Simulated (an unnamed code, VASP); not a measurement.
# Ti35Fe: VASP beside the unnamed code

Aim: how closely do two programs agree when they are given the same cell, functional and k mesh? The structure shown is the end of the VASP relaxation below.

Method: plane waves, with VASP 6.6.1 beside it; single point at PBEsol, in the unnamed code.

In doubt: too few empty bands were carried, so the values of those runs are not to be relied on.

**1. The structure**

The cell holds 36 atoms: 1 Fe and 35 Ti. Its edges and angles: a = 8.664 Å, b = 8.664 Å, c = 9.159 Å, α = 90.0°, β = 90.0°, γ = 120.0°. It derives from Ti. Nearest the centre at fractional (0.000, 0.000, 0.000): Fe1 at 0.00 Å, Ti23 at 2.78 Å, Ti35 at 2.78 Å, Ti24 at 2.78 Å, Ti19 at 2.78 Å, Ti36 at 2.78 Å, Ti20 at 2.78 Å, Ti17 at 2.85 Å.

**2. VASP: relaxation, PBEsol**

This run makes the geometry at which the two programs are then compared.

Lines of VASP's logs that name or quote its potential files are left out.

INCAR

```
SYSTEM = Ti35Fe
PREC = Normal
ENCUT = 300
EDIFF = 1E-05
NELM = 120
ISMEAR = 1
SIGMA = 0.2
LREAL = Auto
ALGO = Fast
GGA = PS
NBANDS = 104
ISPIN = 2
MAGMOM = 0.6 0 0 0 0 0 0 0 0 0 0 0 0 0 0 0 0 0 0 0 0 0 0.6 0.6 0 0 0 0 0 0 0 0 0 0 0 0.6
LASPH = .TRUE.
LMAXMIX = 4
LORBIT = 11
LWAVE = .FALSE.
LCHARG = .TRUE.
KPAR = 4
NCORE = 2
IBRION = 2
NSW = 50
ISIF = 2
EDIFFG = -0.03
POTIM = 0.4
MAXMIX = 40
ISYM = 2
```

POSCAR

```
Ti35Fe
1.0
    8.6637890982      0.0000000000      0.0000000000
   -4.3318945491      7.5030614523      0.0000000000
    0.0000000000      0.0000000000      9.1594245264
Fe Ti
1 35
Direct
    0.0000000000      0.0000000000      0.0000000000
    0.0000000000      0.0000000000      0.5000000000
    0.0000000000      0.3333333300      0.0000000000
    0.0000000000      0.3333333300      0.5000000000
    0.0000000000      0.6666666700      0.0000000000
    0.0000000000      0.6666666700      0.5000000000
    0.3333333300      0.0000000000      0.0000000000
    0.3333333300      0.0000000000      0.5000000000
    0.3333333300      0.3333333300      0.0000000000
    0.3333333300      0.3333333300      0.5000000000
    0.3333333300      0.6666666700      0.0000000000
    0.3333333300      0.6666666700      0.5000000000
    0.6666666700      0.0000000000      0.0000000000
    0.6666666700      0.0000000000      0.5000000000
    0.6666666700      0.3333333300      0.0000000000
    0.6666666700      0.3333333300      0.5000000000
    0.6666666700      0.6666666700      0.0000000000
    0.6666666700      0.6666666700      0.5000000000
    0.1111111100      0.2222222200      0.2500000000
    0.1111111100      0.2222222200      0.7500000000
    0.1111111100      0.5555555600      0.2500000000
    0.1111111100      0.5555555600      0.7500000000
    0.1111111100      0.8888888900      0.2500000000
    0.1111111100      0.8888888900      0.7500000000
    0.4444444400      0.2222222200      0.2500000000
    0.4444444400      0.2222222200      0.7500000000
    0.4444444400      0.5555555600      0.2500000000
    0.4444444400      0.5555555600      0.7500000000
    0.4444444400      0.8888888900      0.2500000000
    0.4444444400      0.8888888900      0.7500000000
    0.7777777800      0.2222222200      0.2500000000
    0.7777777800      0.2222222200      0.7500000000
    0.7777777800      0.5555555600      0.2500000000
    0.7777777800      0.5555555600      0.7500000000
    0.7777777800      0.8888888900      0.2500000000
    0.7777777800      0.8888888900      0.7500000000
```

KPOINTS

```
Automatic mesh
0
Gamma
5 5 4
0 0 0
```

PAW data sets: Fe and Ti (PBE family, release 64).

Started as:

```bash
$ mpirun -np 8 vasp_std
```

Numbers of over 12 decimals in the logs are rounded to 6 here.

Log:

```text
[banner, memory and clock lines left out]
running    8 mpi-ranks, on    1 nodes
[...]
|                                                                             |
|               ----> ADVICE to this user running VASP <----                  |
|                                                                             |
|     You enforced a specific xc type in the INCAR file but a different       |
|     [... a line on the potential file left out ...]
|     I HOPE YOU KNOW WHAT YOU ARE DOING!                                     |
|                                                                             |

 LDA part: xc-table for (Slater+PW92), standard interpolation
 POSCAR, INCAR and KPOINTS ok, starting setup
[...]
entering main loop
       N       E                     dE             d eps       ncg     rms          rms(c)
DAV:   1     0.442552235950E+03    0.44255E+03   -0.32932E+04 21216   0.806E+02
DAV:   2    -0.240580671213E+03   -0.68313E+03   -0.65371E+03 21216   0.223E+02
DAV:   3    -0.332234332511E+03   -0.91654E+02   -0.84516E+02 32536   0.728E+01
DAV:   4    -0.339182656624E+03   -0.69483E+01   -0.66626E+01 32304   0.227E+01
[...]
RMM:  42    -0.298230220838E+03    0.18104E-04   -0.77619E-05 20449   0.195E-02    0.373E-02
RMM:  43    -0.298230217432E+03    0.34062E-05   -0.10787E-04 23785   0.236E-02    0.244E-02
RMM:  44    -0.298230220359E+03   -0.29273E-05   -0.83098E-06 12749   0.996E-03
   1 F= -.29823022E+03 E0= -.29824987E+03  d E =-.298230E+03  mag=    -3.3759
[... from here on, the cycles between the ionic steps are left out ...]
   2 F= -.29828021E+03 E0= -.29829983E+03  d E =-.499890E-01  mag=    -3.3568
   3 F= -.29833904E+03 E0= -.29835669E+03  d E =-.108822E+00  mag=    -3.2763
   4 F= -.29834062E+03 E0= -.29835768E+03  d E =-.110397E+00  mag=    -3.2629
   5 F= -.29834634E+03 E0= -.29836326E+03  d E =-.572282E-02  mag=    -3.2472
   6 F= -.29834869E+03 E0= -.29836546E+03  d E =-.807390E-02  mag=    -3.2333
   7 F= -.29834873E+03 E0= -.29836548E+03  d E =-.811381E-02  mag=    -3.2311
   8 F= -.29834950E+03 E0= -.29836631E+03  d E =-.764201E-03  mag=    -3.2260
 trial-energy change:   -0.000764  1 .order   -0.000749   -0.001038   -0.000460
 step:   3.4505(harm=  3.4505)  dis= 0.00440  next Energy=  -298.349664 (dE=-0.933E-03)
 reached required accuracy - stopping structural energy minimisation
```

Parts of OUTCAR (step 2):

```text
  Total       -4.7847000     -4.7842046     -5.9655998     -0.0002368     -0.0000388     -0.0000907
  in kB      -12.8751037    -12.8737704    -16.0527755     -0.0006372     -0.0001044     -0.0002440
  external PRESSURE =     -13.9338832 kB  Pullay stress =       0.0000000 kB

 POSITION                                       TOTAL-FORCE (eV/Angst)
 -----------------------------------------------------------------------------------
     -4.33189      7.50306      0.00001        -0.000145      0.000148      0.000086
     -4.33189      7.50305      4.57970        -0.000136     -0.000211     -0.000115
      7.20836      2.44978      0.00001        -0.008594      0.000055     -0.000135
     -1.43131      2.50399      4.57970         0.002544      0.012786      0.000157
      5.72574      5.01774      0.00001        -0.003981     -0.007790     -0.000276
     -2.87903      5.01155      4.57970         0.012052     -0.004290      0.000270
      2.84929      0.03553      0.00001         0.004422      0.007753      0.000031
     -1.44773      7.49060      4.57970         0.009270     -0.008181     -0.000035
      1.45543      2.44977      0.00001         0.008537      0.000087      0.000123
      1.43130      2.50399      4.57970        -0.002354      0.012563     -0.000100
     -0.00001      5.00206      0.00000        -0.000054     -0.000414     -0.000128
     -0.00000      5.00205      4.57971        -0.000092     -0.000421      0.000122
      5.81449      0.03554      0.00001        -0.004054      0.007627     -0.000052
      1.44772      7.49060      4.57971        -0.009155     -0.008457      0.000051
[...]
-----------------------------------------------------------------------------------
    total drift:                                0.000177     -0.000124     -0.000026

  FREE ENERGIE OF THE ION-ELECTRON SYSTEM (eV)
  ---------------------------------------------------
  free  energy   TOTEN  =      -298.3494956871 eV

  energy  without entropy=     -298.3999345601  energy(sigma->0) =     -298.36630864

 reached required accuracy - stopping structural energy minimisation

 magnetization (x)
# of ion       s       p       d       tot
------------------------------------------
    1       -0.017  -0.015  -2.229  -2.260
    2        0.000  -0.004  -0.008  -0.011
    3        0.000  -0.002  -0.054  -0.056
    4       -0.001  -0.004  -0.037  -0.042
    5        0.000  -0.002  -0.054  -0.056
    6       -0.001  -0.004  -0.037  -0.042
    7        0.000  -0.002  -0.054  -0.056
    8       -0.001  -0.004  -0.037  -0.042
    9        0.000  -0.002  -0.054  -0.056
   10       -0.001  -0.004  -0.037  -0.042
   11        0.000   0.001   0.039   0.040
   12        0.001   0.000   0.016   0.017
   13        0.000  -0.002  -0.054  -0.056
[...]
--------------------------------------------------
tot         -0.016  -0.105  -3.020  -3.141

[... 1 further part left out ...]
```

The magnetic state follows from one typed start and may not be the lowest. The data set Ti keeps the semicore shell frozen, which is cheaper and a little less accurate.

(Part 1 of 2 ends here.)

[Lines on the potential files, build, host, timing and source positions are cut from VASP's logs without a mark.]

[Logs are printed without paths, hosts, clocks, repeated set-up lines and the standing remarks that a program may print on its own settings, such as how far it seeks lower states.]

[Hosts, paths, dates, database ids (printed as entryN), source tags and the programs' standing remarks are cut or masked in the printed files.]

[The remark on too few empty bands rests on warnings of the unnamed-code runs; the VASP runs of these pairs gave none.]
